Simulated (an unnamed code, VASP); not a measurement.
# TiSe2 in two plane-wave programs, part 2 of 2

One calculation is typed for both programs; each brings its own data sets. How far apart do they land? The cell is taken from a series of runs on this material, whose earlier steps may have relaxed, scaled, displaced or heated it; both programs get it as it stands.

VASP 6.6.1 and the unnamed code.

So far: Set-up; the unnamed code: zone-centre phonons, PBEsol.

**3. VASP: zone-centre phonons, PBEsol**

Level of this step: PBEsol, no spin polarisation; plane waves and PAW (Ti_sv, Se) (VASP).

The same cell, functional, mesh and smearing now go to VASP, with its own data sets.

Lines of VASP's logs that name or quote its potential files are left out.

Contents of INCAR:

```
SYSTEM = TiSe2
PREC = Accurate
ENCUT = 500
EDIFF = 1E-08
NELM = 120
ISMEAR = 1
SIGMA = 0.2
LREAL = .FALSE.
ALGO = Normal
GGA = PS
NBANDS = 18
LASPH = .TRUE.
LORBIT = 11
LWAVE = .FALSE.
LCHARG = .FALSE.
ISIF = 2
IBRION = 8
GGA_COMPAT = .FALSE.
NELMDL = -8
KPAR = 2
```

Contents of POSCAR:

```
TiSe2
1.0
    3.4313599128      0.0000000000      0.0000000000
   -1.7156799564      2.9716448540      0.0000000000
    0.0000000000      0.0000000000     29.9272000000
Ti Se
1 2
Direct
    0.0000000000      0.0000000000      0.3341441899
    0.3333333333      0.6666666667      0.3864872307
    0.6666666667      0.3333333333      0.2818011491
```

Contents of KPOINTS:

```
Automatic mesh
0
Gamma
15 15 1
0 0 0
```

PAW data sets: Ti_sv and Se (PBE family, release 64).

Launch:

```sh
$ mpirun -np 2 vasp_std
```

Numbers of over 12 decimals in the logs are rounded to 6 here.

Output:

```text
[banner, memory and clock lines left out]
running    2 mpi-ranks, on    1 nodes
 distrk:  each k-point on    1 cores,    2 groups
 distr:  one band on    1 cores,    1 groups

 POSCAR found type information on POSCAR TiSe
 POSCAR found :  2 types and       3 ions
|                                                                             |
|               ----> ADVICE to this user running VASP <----                  |
|                                                                             |
|     You enforced a specific xc type in the INCAR file but a different       |
|     [... a line on the potential file left out ...]
|     I HOPE YOU KNOW WHAT YOU ARE DOING!                                     |
|                                                                             |

 LDA part: xc-table for (Slater+PW92), standard interpolation
 POSCAR, INCAR and KPOINTS ok, starting setup
 FFT: planning ... GRIDC
 FFT: planning ... GRID_SOFT
 FFT: planning ... GRID
 WAVECAR not read
 entering main loop
       N       E                     dE             d eps       ncg     rms          rms(c)
DAV:   1     0.167920067009E+03    0.16792E+03   -0.10319E+04  1188   0.964E+02
DAV:   2     0.200808448788E+01   -0.16591E+03   -0.16147E+03  1292   0.237E+02
DAV:   3    -0.210820242999E+02   -0.23090E+02   -0.22930E+02  1642   0.826E+01
DAV:   4    -0.221986942036E+02   -0.11167E+01   -0.11144E+01  1372   0.172E+01
DAV:   5    -0.222830550708E+02   -0.84361E-01   -0.84348E-01  1490   0.362E+00
DAV:   6    -0.222841802724E+02   -0.11252E-02   -0.11251E-02  1410   0.469E-01
DAV:   7    -0.222842067615E+02   -0.26489E-04   -0.26489E-04  1456   0.683E-02
DAV:   8    -0.222842070481E+02   -0.28658E-06   -0.28641E-06  1396   0.790E-03    0.128E+01
DAV:   9    -0.207868589137E+02    0.14973E+01   -0.30375E+01  1120   0.434E+01    0.102E+01
DAV:  10    -0.198689955591E+02    0.91786E+00   -0.23386E+01  1266   0.345E+01    0.563E+00
DAV:  11    -0.193911804853E+02    0.47782E+00   -0.34347E+00  1064   0.150E+01    0.141E+00
DAV:  12    -0.193751358904E+02    0.16045E-01   -0.13327E-01  1094   0.296E+00    0.728E-01
DAV:  13    -0.193696239099E+02    0.55120E-02   -0.20102E-02  1228   0.103E+00    0.300E-01
DAV:  14    -0.193682314613E+02    0.13924E-02   -0.26804E-03  1304   0.412E-01    0.885E-02
[...]
DAV:  24    -0.193690481726E+02   -0.13528E-04   -0.80952E-07  1136   0.459E-03    0.778E-04
DAV:  25    -0.193690533915E+02   -0.52189E-05   -0.22014E-07  1258   0.206E-03    0.395E-04
DAV:  26    -0.193690551779E+02   -0.17864E-05   -0.38706E-08  1122   0.104E-03    0.374E-04
DAV:  27    -0.193690562842E+02   -0.11064E-05   -0.28128E-08   994   0.120E-03    0.217E-04
DAV:  28    -0.193690564459E+02   -0.16165E-06   -0.56022E-10   900   0.302E-04    0.143E-04
DAV:  29    -0.193690565733E+02   -0.12741E-06   -0.84474E-10   750   0.265E-04    0.299E-05
DAV:  30    -0.193690565876E+02   -0.14295E-07    0.84719E-10   722   0.864E-05    0.288E-05
DAV:  31    -0.193690565931E+02   -0.55516E-08    0.92900E-10   596   0.502E-05
   1 F= -.19369057E+02 E0= -.19369727E+02  d E =0.201141E-02
 Linear response reoptimize wavefunctions to high precision
DAV:   1    -0.193690565950E+02   -0.19040E-08    0.97013E-10   734   0.245E-05
DAV:   2    -0.193690565951E+02   -0.72760E-10    0.97007E-10   648   0.926E-06
 Linear response DOF=           4
 Linear response progress:
  Degree of freedom:   1/  4
       N       E                     dE             d eps       ncg     rms          rms(c)
RMM:   1    -0.715255995087E+00   -0.71526E+00    0.12741E+01  2327   0.132E+02
RMM:   2    -0.684645902628E+00    0.30610E-01   -0.32997E-01  3969   0.464E+00    0.230E-01
RMM:   3    -0.682079035611E+00    0.25669E-02   -0.24139E-02  4546   0.103E+00    0.117E-01
RMM:   4    -0.682112872780E+00   -0.33837E-04   -0.15410E-02  5426   0.498E-01    0.329E-02
RMM:   5    -0.683401352166E+00   -0.12885E-02   -0.11814E-03  5684   0.182E-01    0.156E-02
RMM:   6    -0.684018889813E+00   -0.61754E-03   -0.38860E-04  5579   0.852E-02    0.917E-03
RMM:   7    -0.684077470037E+00   -0.58580E-04   -0.69221E-05  5606   0.406E-02    0.189E-03
RMM:   8    -0.684093885064E+00   -0.16415E-04   -0.31864E-05  6047   0.210E-02    0.895E-04
RMM:   9    -0.684110105713E+00   -0.16221E-04   -0.16184E-05  6115   0.113E-02    0.365E-04
RMM:  10    -0.684118311709E+00   -0.82060E-05   -0.12209E-05  6197   0.692E-03    0.141E-04
RMM:  11    -0.684120824583E+00   -0.25129E-05   -0.89400E-06  6130   0.451E-03    0.646E-05
RMM:  12    -0.684122266071E+00   -0.14415E-05   -0.76971E-06  6194   0.323E-03    0.313E-05
RMM:  13    -0.684122490332E+00   -0.22426E-06   -0.63496E-06  6234   0.247E-03    0.356E-05
RMM:  14    -0.684124575757E+00   -0.20854E-05   -0.59682E-06  5940   0.200E-03    0.250E-05
[...]
RMM:  19    -0.684124352366E+00   -0.50310E-07   -0.36643E-06  6268   0.108E-03    0.130E-05
RMM:  20    -0.684124385886E+00   -0.33520E-07   -0.32769E-06  5726   0.101E-03    0.244E-05
RMM:  21    -0.684124406310E+00   -0.20424E-07   -0.32158E-06  6151   0.938E-04    0.303E-05
RMM:  22    -0.684124408400E+00   -0.20895E-08   -0.28729E-06  6108   0.878E-04    0.349E-05
RMM:  23    -0.684124450709E+00   -0.42309E-07   -0.28136E-06  5728   0.829E-04    0.385E-05
RMM:  24    -0.684124482961E+00   -0.32253E-07   -0.26484E-06  5272   0.784E-04    0.425E-05
RMM:  25    -0.684124531543E+00   -0.48582E-07   -0.25204E-06  5189   0.749E-04    0.433E-05
RMM:  26    -0.684124582882E+00   -0.51339E-07   -0.22595E-06  5322   0.712E-04    0.461E-05
 first order change of Fermi-energy  -0.96750E-03
 force on displaced ion       1 direction 1 :  -3.407   0.000   0.000
 Linear response progress:
  Degree of freedom:   2/  4
       N       E                     dE             d eps       ncg     rms          rms(c)
RMM:   1    -0.799666467736E+00   -0.79967E+00    0.20801E+01   976   0.137E+02
RMM:   2    -0.769155385406E+00    0.30511E-01   -0.27079E-01  1586   0.398E+00    0.252E-01
RMM:   3    -0.766063937473E+00    0.30914E-02   -0.28954E-02  1839   0.995E-01    0.130E-01
RMM:   4    -0.766039175505E+00    0.24762E-04   -0.18086E-02  2069   0.456E-01    0.460E-02
RMM:   5    -0.767067140580E+00   -0.10280E-02   -0.14160E-03  2289   0.168E-01    0.293E-02
RMM:   6    -0.767951425802E+00   -0.88429E-03   -0.41897E-04  2042   0.857E-02    0.785E-03
RMM:   7    -0.768123327959E+00   -0.17190E-03   -0.13979E-04  2236   0.446E-02    0.324E-03
RMM:   8    -0.768085735582E+00    0.37592E-04   -0.72743E-05  2314   0.260E-02    0.205E-03
RMM:   9    -0.768064694256E+00    0.21041E-04   -0.46294E-05  2273   0.173E-02    0.140E-03
RMM:  10    -0.768117259678E+00   -0.52565E-04   -0.27494E-05  2215   0.125E-02    0.349E-04
RMM:  11    -0.768129411229E+00   -0.12152E-04   -0.18659E-05  2264   0.928E-03    0.411E-04
RMM:  12    -0.768121520799E+00    0.78904E-05   -0.13311E-05  2306   0.727E-03    0.164E-04
RMM:  13    -0.768117861931E+00    0.36589E-05   -0.13150E-05  2303   0.590E-03    0.818E-05
RMM:  14    -0.768118034725E+00   -0.17279E-06   -0.10197E-05  2353   0.480E-03    0.825E-05
[...]
RMM:  19    -0.768120138010E+00    0.20473E-06   -0.81391E-07  2470   0.224E-03    0.787E-05
RMM:  20    -0.768120319908E+00   -0.18190E-06    0.23893E-07  2280   0.198E-03    0.138E-04
RMM:  21    -0.768120033553E+00    0.28635E-06   -0.18518E-07  2114   0.182E-03    0.945E-05
RMM:  22    -0.768120246840E+00   -0.21329E-06    0.15877E-06  2178   0.164E-03    0.659E-05
RMM:  23    -0.768120274665E+00   -0.27825E-07   -0.51869E-07  2451   0.145E-03    0.861E-05
RMM:  24    -0.768120264164E+00    0.10501E-07    0.12526E-06  2337   0.132E-03    0.920E-05
RMM:  25    -0.768120280032E+00   -0.15868E-07   -0.14128E-06  2182   0.121E-03    0.983E-05
RMM:  26    -0.768120298843E+00   -0.18811E-07   -0.53102E-07  2231   0.112E-03    0.916E-05
 first order change of Fermi-energy   0.53457E-03
 force on displaced ion       1 direction 3 :   0.000  -0.000 -13.481
 Linear response progress:
  Degree of freedom:   3/  4
       N       E                     dE             d eps       ncg     rms          rms(c)
RMM:   1    -0.792660021807E-01   -0.79266E-01   -0.11238E-02  9975   0.149E+00
RMM:   2    -0.741589939952E-01    0.51070E-02   -0.50771E-03  7890   0.393E-01    0.754E-02
RMM:   3    -0.744842525964E-01   -0.32526E-03   -0.13332E-03  9385   0.146E-01    0.438E-02
RMM:   4    -0.748924476918E-01   -0.40820E-03   -0.32858E-04  9407   0.822E-02    0.832E-03
RMM:   5    -0.748817818115E-01    0.10666E-04   -0.10016E-04 10163   0.369E-02    0.512E-03
RMM:   6    -0.748831125936E-01   -0.13308E-05   -0.19814E-05 10023   0.167E-02    0.249E-03
RMM:   7    -0.748878576304E-01   -0.47450E-05   -0.37143E-06  9947   0.881E-03    0.222E-03
RMM:   8    -0.748908470469E-01   -0.29894E-05   -0.20340E-06  9857   0.493E-03    0.912E-04
RMM:   9    -0.748928890235E-01   -0.20420E-05    0.15931E-06 10734   0.260E-03    0.244E-04
RMM:  10    -0.748931329453E-01   -0.24392E-06    0.55337E-07 10835   0.127E-03    0.142E-04
RMM:  11    -0.748934999581E-01   -0.36701E-06    0.30641E-07 10926   0.698E-04    0.363E-05
RMM:  12    -0.748934681109E-01    0.31847E-07    0.18250E-08 10971   0.393E-04    0.179E-05
RMM:  13    -0.748934386692E-01    0.29442E-07   -0.36904E-08 10948   0.236E-04    0.955E-06
RMM:  14    -0.748934624479E-01   -0.23779E-07    0.28025E-08 10885   0.152E-04    0.847E-06
RMM:  15    -0.748934628211E-01   -0.37320E-09    0.17501E-08 11129   0.106E-04    0.294E-06
 first order change of Fermi-energy   0.39900E-03
 force on displaced ion       2 direction 1 :  -3.583  -0.000   0.002
 Linear response progress:
  Degree of freedom:   4/  4
       N       E                     dE             d eps       ncg     rms          rms(c)
RMM:   1    -0.132203150192E+00   -0.13220E+00    0.86415E-04  2365   0.165E+00
RMM:   2    -0.125438587340E+00    0.67646E-02   -0.51425E-03  1944   0.400E-01    0.131E-01
RMM:   3    -0.125651116160E+00   -0.21253E-03   -0.10642E-03  1957   0.207E-01    0.119E-01
RMM:   4    -0.125675138655E+00   -0.24022E-04   -0.50569E-04  2017   0.156E-01    0.601E-02
RMM:   5    -0.125816522217E+00   -0.14138E-03   -0.19644E-04  2293   0.710E-02    0.163E-02
RMM:   6    -0.125798836771E+00    0.17685E-04   -0.53156E-05  2347   0.371E-02    0.883E-03
RMM:   7    -0.125790177147E+00    0.86596E-05   -0.12933E-05  2424   0.181E-02    0.460E-03
RMM:   8    -0.125789881481E+00    0.29567E-06   -0.27435E-06  2439   0.946E-03    0.206E-03
RMM:   9    -0.125792900749E+00   -0.30193E-05   -0.36489E-06  2416   0.462E-03    0.142E-03
RMM:  10    -0.125793712056E+00   -0.81131E-06    0.11525E-06  2284   0.364E-03    0.674E-04
RMM:  11    -0.125792941102E+00    0.77095E-06   -0.19397E-07  2338   0.180E-03    0.138E-04
RMM:  12    -0.125792847428E+00    0.93674E-07   -0.19233E-06  2405   0.926E-04    0.772E-05
RMM:  13    -0.125792846654E+00    0.77422E-09   -0.23032E-07  2480   0.539E-04    0.403E-05
RMM:  14    -0.125792883209E+00   -0.36556E-07   -0.27067E-07  2416   0.313E-04    0.208E-05
RMM:  15    -0.125792884426E+00   -0.12166E-08    0.72060E-08  2309   0.233E-04    0.394E-05
 first order change of Fermi-energy   0.35236E-01
 force on displaced ion       2 direction 3 :   0.000   0.000  -8.991
 Linear response finished
```

OUTCAR, selected parts (step 3):

```text
ion  position               nearest neighbor table
   1  0.000  0.000  0.334-   2 2.53   3 2.53   2 2.53   3 2.53   2 2.53   3 2.53
   2  0.333  0.667  0.386-   1 2.53   1 2.53   1 2.53
   3  0.667  0.333  0.282-   1 2.53   1 2.53   1 2.53

  LATTYP: Found a hexagonal cell.
 ALAT       =     3.4313599128
 C/A-ratio  =     8.7216732609

 Subroutine GETGRP returns: Found 12 space group operations
 (whereof  6 operations were pure point group operations)

The static configuration has the point symmetry C_3v.
 The point group associated with its full space group is D_3d.

 Found     27 irreducible k-points:

   k-points           NKPTS =     27   k-points in BZ     NKDIM =     27   number of bands    NBANDS=     18

   dimension x,y,z NGX =    28 NGY =   28 NGZ =  224
   dimension x,y,z NGXF=    56 NGYF=   56 NGZF=  448

   ENCUT  =  500.0 eV  36.75 Ry    6.06 a.u.   6.26  6.26 54.56*2*pi/ulx,y,z

   NELECT =      24.0000    total number of electrons

 k-points in reciprocal lattice and weights: Automatic mesh
   0.00000000  0.00000000  0.00000000       0.004
   0.06666667 -0.00000000  0.00000000       0.027
   0.13333333 -0.00000000  0.00000000       0.027
   0.20000000 -0.00000000  0.00000000       0.027
   0.26666667 -0.00000000  0.00000000       0.027
   0.33333333 -0.00000000  0.00000000       0.027
   0.40000000 -0.00000000  0.00000000       0.027
   0.46666667 -0.00000000  0.00000000       0.027
   0.06666667  0.06666667  0.00000000       0.027
[...]
0.33333333  0.26666667  0.00000000       0.053
   0.33333333  0.33333333  0.00000000       0.009

 average (electrostatic) potential at core
       1 -84.4025       2 -60.9627       3 -60.9627

  Total        0.5779256      0.5779256      0.0781739      0.0000000      0.0000000      0.0000000
  in kB        3.0342633      3.0342633      0.4104335      0.0000000      0.0000000      0.0000000
  external PRESSURE =       2.1596534 kB  Pullay stress =       0.0000000 kB

  energy-cutoff  :      500.00
  volume of cell :      305.16
      direct lattice vectors                 reciprocal lattice vectors
     3.431359913  0.000000000  0.000000000     0.291429645  0.168256984  0.000000000
    -1.715679956  2.971644854  0.000000000     0.000000000  0.336513968  0.000000000
     0.000000000  0.000000000 29.927200000     0.000000000  0.000000000  0.033414419

 POSITION                                       TOTAL-FORCE (eV/Angst)
 -----------------------------------------------------------------------------------
      0.00000      0.00000     10.00000        -0.000000     -0.000000      0.000000
     -0.00000      1.98110     11.56648         0.000000      0.000000      0.028830
      1.71568      0.99055      8.43352        -0.000000     -0.000000     -0.028830
 -----------------------------------------------------------------------------------
    total drift:                               -0.000000      0.000000      0.000028

 Eigenvectors and eigenvalues of the dynamical matrix
 ----------------------------------------------------

   1 f  =    9.470776 THz    59.506644 2PiTHz  315.911098 cm-1    39.167967 meV
             X         Y         Z           dx          dy          dz
      0.000000  0.000000 10.000000    -0.000000    0.000000    0.875886
     -0.000000  1.981097 11.566481     0.000000    0.000000   -0.341192
      1.715680  0.990548  8.433519     0.000000   -0.000000   -0.341192

   2 f  =    5.896873 THz    37.051145 2PiTHz  196.698505 cm-1    24.387496 meV
             X         Y         Z           dx          dy          dz
      0.000000  0.000000 10.000000    -0.000000    0.000000   -0.000000
     -0.000000  1.981097 11.566481    -0.000000    0.000000   -0.707107
      1.715680  0.990548  8.433519     0.000000   -0.000000    0.707107

   3 f  =    4.759463 THz    29.904590 2PiTHz  158.758608 cm-1    19.683550 meV
             X         Y         Z           dx          dy          dz
      0.000000  0.000000 10.000000    -0.876212    0.000013    0.000000
     -0.000000  1.981097 11.566481     0.340773   -0.000005   -0.000000
      1.715680  0.990548  8.433519     0.340773   -0.000005    0.000000

   4 f  =    4.759463 THz    29.904590 2PiTHz  158.758608 cm-1    19.683550 meV
             X         Y         Z           dx          dy          dz
      0.000000  0.000000 10.000000    -0.000013   -0.876212   -0.000000
     -0.000000  1.981097 11.566481     0.000005    0.340773   -0.000000
      1.715680  0.990548  8.433519     0.000005    0.340773    0.000000

   5 f  =    4.113563 THz    25.846276 2PiTHz  137.213678 cm-1    17.012320 meV
             X         Y         Z           dx          dy          dz
      0.000000  0.000000 10.000000     0.000000   -0.000000   -0.000000
     -0.000000  1.981097 11.566481     0.707107   -0.000024    0.000000
      1.715680  0.990548  8.433519    -0.707107    0.000024    0.000000

   6 f  =    4.113563 THz    25.846276 2PiTHz  137.213678 cm-1    17.012320 meV
             X         Y         Z           dx          dy          dz
      0.000000  0.000000 10.000000     0.000000   -0.000000    0.000000
     -0.000000  1.981097 11.566481     0.000024    0.707107    0.000000
      1.715680  0.990548  8.433519    -0.000024   -0.707107    0.000000

   7 f/i=    0.001912 THz     0.012015 2PiTHz    0.063786 cm-1     0.007908 meV
             X         Y         Z           dx          dy          dz
      0.000000  0.000000 10.000000     0.000000    0.000000    0.482518
     -0.000000  1.981097 11.566481     0.000000    0.000000    0.619345
      1.715680  0.990548  8.433519     0.000000    0.000000    0.619345

   8 f/i=    0.002260 THz     0.014200 2PiTHz    0.075386 cm-1     0.009347 meV
             X         Y         Z           dx          dy          dz
      0.000000  0.000000 10.000000    -0.060216    0.478148    0.000000
     -0.000000  1.981097 11.566481    -0.077416    0.614720   -0.000000
      1.715680  0.990548  8.433519    -0.077416    0.614720    0.000000

   9 f/i=    0.002260 THz     0.014200 2PiTHz    0.075386 cm-1     0.009347 meV
             X         Y         Z           dx          dy          dz
      0.000000  0.000000 10.000000     0.478148    0.060216    0.000000
     -0.000000  1.981097 11.566481     0.614720    0.077416   -0.000000
      1.715680  0.990548  8.433519     0.614720    0.077416    0.000000

 ELASTIC MODULI CONTR FROM IONIC RELAXATION (kBar)
 Direction    XX          YY          ZZ          XY          YZ          ZX
 --------------------------------------------------------------------------------
 XX         -82.1599    -55.0171   -140.6044      0.0000     44.3451     -0.0000
 YY         -55.0171    -82.1599   -140.6044     -0.0000    -44.3451      0.0000
 ZZ        -140.6044   -140.6044   -288.2345     -0.0000     -0.0000      0.0000
 XY           0.0000     -0.0000     -0.0000    -13.5714     -0.0000     40.4023
 YZ          44.3451    -44.3451     -0.0000     -0.0000   -144.8994      0.0000
 ZX          -0.0000      0.0000      0.0000     40.4023      0.0000   -120.2783
 --------------------------------------------------------------------------------
```

This run has no spin polarisation, so a moment on Ti, if there is one, isn't seen.

**4. Side by side**

Known differences besides the potentials themselves: the unnamed code cuts the interaction across the vacuum, VASP repeats the sheet without a dipole correction; the data sets hold 44 valence electrons in the unnamed code (on its PAW soft_1 files) and 24 in VASP; the cutoff is 420 eV in the unnamed code and 500 eV in VASP; the unnamed code makes its cores anew for this functional, VASP keeps those of its PBE data sets. Total energies have different zeros and are not compared.

The two programs side by side:

```csv
quantity,unnamed code,VASP,difference
optical mode 1 to 2 (cm⁻¹),136.7,137.2,-0.39 %
optical mode 3 to 4 (cm⁻¹),157.2,158.8,-1.01 %
optical mode 5 (cm⁻¹),196.6,196.7,-0.07 %
optical mode 6 (cm⁻¹),315.0,315.9,-0.29 %
```

Modes are paired by rising frequency, not by their patterns, so a pair may set unlike modes beside each other; they are those without the splitting of longitudinal modes. Where the cell holds vacuum, a pressure given here is an average over it and none of the material.

**5. Outcome**

* r.m.s. difference of the optical zone-centre modes, each program's sorted by frequency (zone-centre phonons, PBEsol): 1.0 cm⁻¹
* difference in optical mode 3 to 4 (zone-centre phonons, PBEsol): -1.0 %

The r.m.s. difference of the optical zone-centre modes, each program's sorted by frequency is 1.0 cm⁻¹ (zone-centre phonons, PBEsol). The data sets hold unlike numbers of valence electrons (44 in the unnamed code and 24 in VASP), so part of the differences may come from the potentials. Among the rows given in per cent, the largest difference of the zone-centre phonons, PBEsol pair is in optical mode 3 to 4, -1.0 %. How closely two codes agree says nothing of how well the functional describes the real material.

[Lines on the potential files, build, host, timing and source positions are cut from VASP's logs without a mark.]

[Logs are printed without paths, hosts, clocks, repeated set-up lines and the standing remarks that a program may print on its own settings, such as how far it seeks lower states.]

[Hosts, paths, dates, database ids (printed as entryN), source tags and the programs' standing remarks are cut or masked in the printed files.]

[VASP runs that did not converge can be left out without a line of their own.]
